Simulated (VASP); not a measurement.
# NbTe2 (P6/mmm) in VASP: notebook, part 2 of 2

VASP 6.6.1. The steps go on from the part before.

## Step 3: Relaxation of cell and atoms, PBEsol, target pressure 15 GPa, at which the enthalpy is minimised

INCAR

```
SYSTEM = NbTe2
PREC = Accurate
ENCUT = 600
EDIFF = 1E-6
ISMEAR = 0
SIGMA = 0.05
LREAL = .FALSE.
LASPH = .TRUE.
NELM = 60
ALGO = Normal
ISIF = 3
LWAVE = .FALSE.
LCHARG = .FALSE.
GGA = PS
IBRION = 2
NSW = 50
EDIFFG = -0.03
PSTRESS = 150.0
```

KPOINTS

```
regular mesh
0
G
  6 6 5
  0 0 0
```

POSCAR

```
NbTe2
1.0
    4.2000000000      0.0000000000      0.0000000000
   -2.1000000000      3.6373066959      0.0000000000
    0.0000000000      0.0000000000      4.6200000000
Nb Te
1 2
Direct
    0.0000000000      0.0000000000      0.0000000000
    0.3333333333      0.6666666667      0.5000000000
    0.6666666667      0.3333333333      0.5000000000
```

Potentials or basis: VASP PAW PBE potentials, release 64 (Nb_sv, Te).

On the command line:

```bash
cat potpaw_PBE.64/Nb_sv/POTCAR potpaw_PBE.64/Te/POTCAR > POTCAR
mpirun -np 1 vasp_std > vasp.out
```

Wall time 8 min (1 thread of Intel Xeon 8259CL, shared host); peak memory 0.25 GiB.

It converged, with:

| Property | Result |
| --- | --- |
| Free energy | -15.5972 eV |
| Relaxed volume | 20.63 Å³/atom |
| Relaxed cell | a = 4.952 Å, b = 4.952 Å, c = 2.915 Å, α = 90.00°, β = 90.00°, γ = 120.00° |
| Space group after relaxing (to 0.1 Å) | P6/mmm (No. 191) |
| Energy change on relaxing (the run minimises the enthalpy) | -2105.4 meV/atom |
| Ionic steps | 11 |
| Pressure after relaxing | 15.0 GPa |
| Band gap on the k mesh | zero (an odd number of electrons rules out a gap without spin polarisation) |

Stress tensor (GPa, compression positive):
```
15.11  0.00  0.00
 0.00 15.11  0.00
 0.00  0.00 14.89
```

The path:
| step | energy change (eV) | largest force (eV/Å) | pressure (GPa) | volume (Å³) |
| --- | --- | --- | --- | --- |
| 1 | 0.0000 | 0.0000 | 30.77 | 70.58 |
| 2 | -5.2237 | 0.0000 | -12.09 | 91.19 |
| 3 | -4.9250 | 0.0000 | -7.29 | 86.25 |
| 4 | -5.4561 | 0.0000 | 14.11 | 65.04 |
| 5 | -6.6324 | 0.0000 | -0.26 | 70.59 |
| 6 | -6.5976 | 0.0000 | 0.71 | 70.00 |
| 7 | -5.6742 | 0.0000 | 26.75 | 57.93 |
| 8 | -6.3938 | 0.0000 | 12.53 | 62.94 |
| 9 | -6.3802 | 0.0000 | 12.86 | 62.79 |
| 10 | -6.2474 | 0.0000 | 16.68 | 61.27 |
| 11 | -6.3162 | 0.0000 | 15.04 | 61.90 |

Final structure:
```cif
data_structure
_symmetry_space_group_name_H-M 'P 1'
_symmetry_Int_Tables_number 1
_cell_length_a 4.9517
_cell_length_b 4.9517
_cell_length_c 2.9152
_cell_angle_alpha 90.000
_cell_angle_beta 90.000
_cell_angle_gamma 120.000
_cell_volume 61.90
loop_
_atom_site_label
_atom_site_type_symbol
_atom_site_fract_x
_atom_site_fract_y
_atom_site_fract_z
_atom_site_occupancy
Nb1 Nb 0.00000 0.00000 0.00000 1
Te1 Te 0.33333 0.66667 0.50000 1
Te2 Te 0.66667 0.33333 0.50000 1
```

Levels at points of the mesh, in eV from the Fermi level:
| k point | band 10 | band 11 | band 12 | band 13 | band 14 | band 15 |
| --- | --- | --- | --- | --- | --- | --- |
| (0.00, 0.00, 0.00) | -3.00 | -2.73 | 1.77 | 1.77 | 1.81 | 1.81 |
| (0.50, 0.00, 0.00) | -2.13 | -0.93 | 0.23 | 0.68 | 1.77 | 3.18 |

Caveat: the cell is relaxed towards a set pressure, so the run minimises the enthalpy, not the energy; a cell axis changed by over 15 % at a fixed basis, so the end point is rough; the PAW data sets were made with another functional, which shifts forces and pressure a little; spin-orbit coupling is left out, which moves the levels of the heavy elements.

## Step 4: Relaxation of cell and atoms, PBEsol, target pressure 30 GPa, at which the enthalpy is minimised

INCAR

```
SYSTEM = NbTe2
PREC     = Accurate       ! precision mode
ENCUT    = 600            ! plane-wave cutoff, eV
EDIFF    = 1E-6           ! SCF threshold, eV
ISMEAR   = 0              ! smearing method
SIGMA    = 0.05           ! smearing width, eV
LREAL    = .False.        ! projectors in reciprocal space
LASPH    = .True.         ! aspherical terms in the spheres
NELM     = 80             ! most SCF steps
ALGO     = Normal         ! electronic algorithm
ISIF     = 3              ! what is computed and relaxed
LWAVE    = .False.        ! write WAVECAR
LCHARG   = .False.        ! write CHGCAR
GGA      = PS             ! functional
IBRION   = 2              ! ionic algorithm
NSW      = 50             ! ionic steps
EDIFFG   = -0.03          ! ionic threshold
PSTRESS  = 300.0
```

KPOINTS

```
regular mesh
0
Gamma
  6 6 5
  0 0 0
```

POSCAR is that of step 3.

On the command line:

```bash
cat potpaw_PBE.64/Nb_sv/POTCAR potpaw_PBE.64/Te/POTCAR > POTCAR
mpirun -np 1 vasp_std > vasp.out
```

Wall time 7.8 min (1 thread of Intel Xeon 8259CL, shared host); peak memory 0.25 GiB.

It converged, with:

* Free energy: -14.9152 eV
* Relaxed volume: 18.98 Å³/atom
* Relaxed cell: a = 4.818 Å, b = 4.818 Å, c = 2.833 Å, α = 90.00°, β = 90.00°, γ = 120.00°
* Space group after relaxing (to 0.1 Å): P6/mmm (No. 191)
* Energy change on relaxing (the run minimises the enthalpy): -1878.1 meV/atom
* Ionic steps: 11
* Pressure after relaxing: 30.0 GPa
* Band gap on the k mesh: zero (an odd number of electrons rules out a gap without spin polarisation)

Stress tensor (GPa, compression positive):
```
29.94  0.00  0.00
 0.00 29.94  0.00
 0.00  0.00 30.08
```

The path:
```
step  energy change (eV)  largest force (eV/Å)  pressure (GPa)  volume (Å³)
   1              0.0000                0.0000           30.77        70.58
   2             -6.3587                0.0000            5.87        66.47
   3             -6.4167                0.0000            6.87        65.66
   4             10.3621                0.0000          241.99        38.86
   5             -5.9908                0.0000           21.00        59.56
   6             -5.8237                0.0000           25.58        58.15
   7             -5.5983                0.0000           30.50        56.77
   8             -5.5658                0.0000           31.14        56.60
   9             -5.7458                0.0000           27.80        57.57
  10             -5.6421                0.0000           29.74        56.99
  11             -5.6343                0.0000           29.99        56.95
```

Final structure:
```
CELL_PARAMETERS angstrom
4.81809 0.00000 0.00000
-2.40905 4.17259 0.00000
0.00000 0.00000 2.83274
ATOMIC_POSITIONS crystal
Nb 0.00000 0.00000 0.00000
Te 0.33333 0.66667 0.50000
Te 0.66667 0.33333 0.50000
```

Levels at points of the mesh, in eV from the Fermi level:
```tsv
k point	band 10	band 11	band 12	band 13	band 14	band 15
(0.00, 0.00, 0.00)	-3.28	-3.00	1.97	1.97	1.98	1.98
(0.50, 0.00, 0.00)	-2.40	-0.96	0.28	0.70	1.93	3.39
```

Caveat: the cell is relaxed towards a set pressure, so the run minimises the enthalpy, not the energy; the volume moved by over 15 % at a fixed basis, so the end points are rough; the PAW data sets were made with another functional, which shifts forces and pressure a little; spin-orbit coupling is left out, which moves the levels of the heavy elements.

## Step 5: Relaxation of cell and atoms, PBEsol, target pressure 45 GPa, at which the enthalpy is minimised

INCAR

```
SYSTEM = NbTe2
ALGO = Normal ; EDIFF = 1E-7
EDIFFG = -0.03 ; ENCUT = 600
GGA = PS ; IBRION = 2
ISIF = 3 ; ISMEAR = 0
LASPH = .True. ; LCHARG = .False.
LREAL = .False. ; LWAVE = .False.
NELM = 80 ; NSW = 50
PREC = Accurate ; PSTRESS = 450.0
SIGMA = 0.05
```

KPOINTS

```
k-points
0
Gamma
  6 6 5
  0 0 0
```

POSCAR is that of step 4.

On the command line:

```bash
cat potpaw_PBE.64/Nb_sv/POTCAR potpaw_PBE.64/Te/POTCAR > POTCAR
mpirun -np 1 vasp_std > vasp.out
```

Run time: 9.6 min. Hardware: 1 thread of Intel Xeon 8259CL, shared host; peak memory 0.25 GiB.

The run converged. Its results:

- Free energy: -14.0920 eV
- Relaxed volume: 17.80 Å³/atom
- Relaxed cell: a = 4.710 Å, b = 4.710 Å, c = 2.779 Å, α = 90.00°, β = 90.00°, γ = 120.00°
- Space group after relaxing (to 0.1 Å): P6/mmm (No. 191)
- Energy change on relaxing (the run minimises the enthalpy): -1603.7 meV/atom
- Ionic steps: 12
- Pressure after relaxing: 45.0 GPa
- Band gap on the k mesh: zero (an odd number of electrons rules out a gap without spin polarisation)

Step by step:
```
step  energy change (eV)  largest force (eV/Å)  pressure (GPa)  volume (Å³)
   1              0.0000                0.0000           30.77        70.58
   2             -1.8196                0.0000           92.19        46.55
   3             -2.9150                0.0000           72.99        49.14
   4             -4.6945                0.0000           22.39        62.27
   5             -4.8332                0.0000           44.56        53.61
   6             -5.1388                0.0000           39.08        54.64
   7             -5.0390                0.0000           40.99        54.26
   8             -4.4466                0.0000           49.61        52.74
   9             -4.9703                0.0000           42.10        53.97
  10             -4.9594                0.0000           42.30        53.93
  11             -4.4811                0.0000           50.84        52.29
  12             -4.8110                0.0000           44.97        53.39
```

Final structure:
```xyz
3
Lattice="4.7099 0.0000 0.0000 -2.3550 4.0789 0.0000 0.0000 0.0000 2.7790" Properties=species:S:1:pos:R:3 pbc="T T T"
Nb    0.0000    0.0000    0.0000
Te    0.0000    2.7193    1.3895
Te    2.3550    1.3596    1.3895
```

Levels at points of the mesh, in eV from the Fermi level:
```tsv
k point	band 9	band 10	band 11	band 12	band 13	band 14	band 15	band 16
(0.00, 0.00, 0.00)	-3.47	-3.47	-3.21	2.09	2.09	2.16	2.16	2.87
(0.50, 0.00, 0.00)	-3.15	-2.59	-0.93	0.38	0.65	2.04	3.60	3.72
```

Caveat: the cell is relaxed towards a set pressure, so the run minimises the enthalpy, not the energy; the volume moved by over 15 % at a fixed basis, so the end points are rough; the PAW data sets were made with another functional, which shifts forces and pressure a little; spin-orbit coupling is left out, which moves the levels of the heavy elements.

## Step 6: Summary

| cell | gap on the mesh (eV) | pressure (GPa) |
| --- | --- | --- |
| relaxed | none | 0.1 |
| relaxed to 15 GPa | none | 15.0 |
| relaxed to 30 GPa | none | 30.0 |
| relaxed to 45 GPa | none | 45.0 |

Alike in all rows: task relaxation of cell and atoms; level PBEsol; potentials or basis VASP PAW PBE potentials, release 64 (Nb_sv, Te); no spin polarisation; k mesh 6 × 6 × 5; cutoff (eV) 600; smearing gaussian 0.05 eV.

Caveats: the PAW data sets were made with another functional, which shifts forces and pressure a little; spin-orbit coupling is left out, which moves the levels of the heavy elements; the cell is relaxed towards a set pressure, so the run minimises the enthalpy, not the energy (at least some runs); a cell axis changed by over 15 % at a fixed basis, so the end point is rough (at least some runs); the volume moved by over 15 % at a fixed basis, so the end points are rough (at least some runs).

Absolute energies hang on the potentials; compare differences alone.
